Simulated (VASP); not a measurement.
**YbSi$_{2}$ (space group P6/mmm): computed properties**

Calculation: PBEsol GGA, VASP's PBE PAW potentials (set 64) (plane waves; VASP).

| Item | Value |
|---|---|
| space group | P6/mmm (191) |
| cell | a = 4.0333 Å, b = 4.0333 Å, c = 4.0194 Å, α = 90.00°, β = 90.00°, γ = 120.00° |
| volume per atom | 18.88 Å³/atom |
| band gap (over mesh and band path) | none (metal, semimetal or under 0.01 eV) |
| band gap with spin-orbit coupling | none (metallic) |
| density | 6.72 g/cm³ |

```xyz
3
Lattice="4.0333 0.0000 0.0000 -2.0166 3.4929 0.0000 0.0000 0.0000 4.0194" Properties=species:S:1:pos:R:3 pbc="T T T"
Yb     0.0000     0.0000     0.0000
Si     0.0000     2.3286     2.0097
Si     2.0166     1.1643     2.0097
```

Yb is held divalent, with a full 4f shell frozen in the core. 4f levels near the Fermi energy, and any trivalent or mixed-valent state with its magnetism, are therefore missing.

The structure comes from a measured YbSi2 entry (P6/mmm) of the Crystallography Open Database, whose conditions weren't checked. It was relaxed first, which changed the volume by +12 %. The expansion is all in the plane: a grew from 3.771 to 4.033 Å, while c shrank from 4.098 to 4.019 Å. The imposed divalent state may add to it, since divalent Yb is larger than trivalent Yb, but so may the fully occupied flat Si layers, as hexagonal rare-earth disilicides of this type usually have Si vacancies. The cell and density above shouldn't be taken as those of the real compound. Symmetry was kept, so distortions that lower it aren't found.
